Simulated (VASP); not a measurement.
Calculation: PBEsol GGA, VASP's PBE PAW potentials (set 64) (plane waves; VASP 6.6.1).

The input files of a VASP run:

**INCAR**
```
ALGO = Normal
EDIFF = 1E-6
EDIFFG = -0.005
ENCUT = 620
GGA = PS
IBRION = 2
ISIF = 4
ISMEAR = 0
LASPH = .TRUE.
LCHARG = .FALSE.
LREAL = .FALSE.
LWAVE = .FALSE.
NELM = 100
NSW = 40
PREC = Accurate
SIGMA = 0.05
SYSTEM = AlN
```

**KPOINTS**
```
Automatic mesh
0
Gamma
9 9 5
0 0 0
```

### POSCAR
```
AlN
1.0
  1.5720631745  -2.7228932851   0.0000000000
  1.5720631745   2.7228932851   0.0000000000
  0.0000000000   0.0000000000   5.0330737816
Al N
2 2
Direct
  0.6666670000   0.3333330000   0.5000242274
  0.3333330000   0.6666670000   0.0000242274
  0.6666670000   0.3333330000   0.8819757726
  0.3333330000   0.6666670000   0.3819757726
```

POTCAR, in this order: Al N (PBE.64 set). Program: vasp_std.

The resulting files:

### OSZICAR
```
       N       E                     dE             d eps       ncg     rms          rms(c)
DAV:   1     0.576692620034E+02    0.57669E+02   -0.83900E+03   864   0.137E+03
DAV:   2    -0.307686526550E+02   -0.88438E+02   -0.80759E+02  1252   0.244E+02
DAV:   3    -0.355873649468E+02   -0.48187E+01   -0.47961E+01  1132   0.639E+01
DAV:   4    -0.356311549311E+02   -0.43790E-01   -0.43779E-01   988   0.695E+00
DAV:   5    -0.356317721922E+02   -0.61726E-03   -0.61723E-03  1104   0.819E-01    0.115E+01
DAV:   6    -0.313480144994E+02    0.42838E+01   -0.15430E+01  1060   0.313E+01    0.413E+00
DAV:   7    -0.313318117571E+02    0.16203E-01   -0.58571E-01   940   0.640E+00    0.278E+00
DAV:   8    -0.312999451256E+02    0.31867E-01   -0.81494E-02  1036   0.318E+00    0.485E-01
DAV:   9    -0.312952928159E+02    0.46523E-02   -0.17564E-02  1084   0.102E+00    0.243E-01
DAV:  10    -0.312956163266E+02   -0.32351E-03   -0.15661E-03  1052   0.334E-01    0.155E-01
DAV:  11    -0.312955288469E+02    0.87480E-04   -0.23197E-04  1028   0.126E-01    0.331E-02
DAV:  12    -0.312955286577E+02    0.18928E-06   -0.47996E-06  1024   0.257E-02
   1 F= -.31295529E+02 E0= -.31295529E+02  d E =-.312955E+02
       N       E                     dE             d eps       ncg     rms          rms(c)
DAV:   1    -0.312956318513E+02   -0.10300E-03   -0.45347E-03   864   0.647E-01    0.358E-02
DAV:   2    -0.312956038387E+02    0.28013E-04   -0.39906E-05  1104   0.616E-02    0.201E-02
DAV:   3    -0.312955895937E+02    0.14245E-04   -0.22471E-05  1076   0.417E-02    0.139E-03
DAV:   4    -0.312955897210E+02   -0.12727E-06   -0.14303E-06   588   0.122E-02
   2 F= -.31295590E+02 E0= -.31295590E+02  d E =-.610634E-04
       N       E                     dE             d eps       ncg     rms          rms(c)
DAV:   1    -0.312956119920E+02   -0.22398E-04   -0.14082E-03   864   0.361E-01    0.197E-02
DAV:   2    -0.312956031577E+02    0.88343E-05   -0.12310E-05  1108   0.341E-02    0.110E-02
DAV:   3    -0.312955986870E+02    0.44707E-05   -0.69857E-06  1068   0.232E-02    0.725E-04
DAV:   4    -0.312955987342E+02   -0.47198E-07   -0.44644E-07   444   0.677E-03
   3 F= -.31295599E+02 E0= -.31295599E+02  d E =-.700765E-04
       N       E                     dE             d eps       ncg     rms          rms(c)
DAV:   1    -0.312956010623E+02   -0.23753E-05   -0.40060E-03   864   0.583E-01    0.107E-02
DAV:   2    -0.312956047826E+02   -0.37202E-05   -0.63554E-05  1016   0.703E-02    0.691E-03
DAV:   3    -0.312956031210E+02    0.16616E-05   -0.15178E-06   628   0.153E-02    0.295E-03
DAV:   4    -0.312956029832E+02    0.13776E-06   -0.17864E-06   460   0.124E-02
   4 F= -.31295603E+02 E0= -.31295603E+02  d E =-.424903E-05
       N       E                     dE             d eps       ncg     rms          rms(c)
DAV:   1    -0.312956062687E+02   -0.31477E-05   -0.70036E-04   864   0.244E-01    0.416E-03
DAV:   2    -0.312956069370E+02   -0.66827E-06   -0.11358E-05  1000   0.297E-02    0.294E-03
DAV:   3    -0.312956066570E+02    0.27998E-06   -0.24957E-07   440   0.623E-03
   5 F= -.31295607E+02 E0= -.31295607E+02  d E =-.792279E-05
```

OUTCAR:
```
------------------------ aborting loop because EDIFF is reached ----------------------------------------
  FORCE on cell =-STRESS in cart. coord.  units (eV):
  Direction    XX          YY          ZZ          XY          YZ          ZX
  --------------------------------------------------------------------------------------
  Total       -1.5486859     -1.5486859     -1.5472058      0.0000000      0.0000000      0.0000000
  in kB      -57.5850857    -57.5850855    -57.5300506      0.0000000      0.0000000      0.0000000
  external PRESSURE =     -57.5667406 kB  Pullay stress =       0.0000000 kB
  volume of cell :       43.09
      direct lattice vectors                 reciprocal lattice vectors
     1.571172524 -2.721350634 -0.000000000     0.318233671 -0.183732296  0.000000000
     1.571172524  2.721350634  0.000000000     0.318233671  0.183732296 -0.000000000
     0.000000000  0.000000000  5.038781593     0.000000000 -0.000000000  0.198460676
  FREE ENERGIE OF THE ION-ELECTRON SYSTEM (eV)
  ---------------------------------------------------
  free  energy   TOTEN  =       -31.2956066570 eV

  energy  without entropy=      -31.2956066570  energy(sigma->0) =      -31.29560666

 reached required accuracy - stopping structural energy minimisation
```
(Selected blocks of OUTCAR.)

### CONTCAR
```
AlN
   1.00000000000000
     1.5711725242425396   -2.7213506341268636   -0.0000000000000000
     1.5711725242425396    2.7213506341268636    0.0000000000000000
     0.0000000000000000    0.0000000000000000    5.0387815930440576
  Al              N
     2     2
Direct
     0.6666669999999968    0.3333330000000032    0.5002648586509397
     0.3333330000000032    0.6666669999999968    0.0002648586509397
     0.6666669999999968    0.3333330000000032    0.8817351413490582
     0.3333330000000032    0.6666669999999968    0.3817351413490582
```

OUTCAR:
```
 val. band max:        5.7584177692   @ k =   0.0000   0.0000   0.0000

 cond. band min:       9.6285034273   @ k =   0.0000   0.0000   0.0000


 Fermi energy:         5.9698906940

 k-point     1 :       0.0000    0.0000    0.0000
  band No.  band energies     occupation
      1      -9.2144      2.00000
      2      -7.1329      2.00000
      3      -0.1544      2.00000
      4       4.9183      2.00000
      5       4.9183      2.00000
      6       5.5605      2.00000
      7       5.5605      2.00000
      8       5.7584      2.00000
      9       9.6285      0.00000
     10      12.0843      0.00000
     11      16.0158      0.00000
     12      16.5991      0.00000

 k-point     2 :       0.1111    0.0000    0.0000
  band No.  band energies     occupation
      1      -9.0615      2.00000
      2      -7.0471      2.00000
      3       0.0293      2.00000
      4       4.2156      2.00000
      5       4.7237      2.00000
      6       4.8704      2.00000
      7       5.5311      2.00000
      8       5.6884      2.00000
      9      10.3281      0.00000
     10      12.6940      0.00000
     11      15.4020      0.00000
     12      15.6850      0.00000

 k-point     3 :       0.2222    0.0000    0.0000
  band No.  band energies     occupation
      1      -8.6278      2.00000
      2      -6.8320      2.00000
      3       0.5626      2.00000
      4       2.7277      2.00000
      5       3.6219      2.00000
      6       4.3231      2.00000
      7       5.3996      2.00000
      8       5.4304      2.00000
      9      11.4533      0.00000
     10      13.2321      0.00000
     11      13.8903      0.00000
     12      15.2641      0.00000

 k-point     4 :       0.3333    0.0000    0.0000
  band No.  band energies     occupation
      1      -8.0037      2.00000
      2      -6.6238      2.00000
      3       1.2956      2.00000
      4       1.4015      2.00000
      5       2.4616      2.00000
      6       3.9498      2.00000
...
```

The compound is AlN in the wurtzite structure. This cell is one point of a volume scan, at 1.03 of the reference volume. Symmetry was kept, so distortions that lower it aren't found.
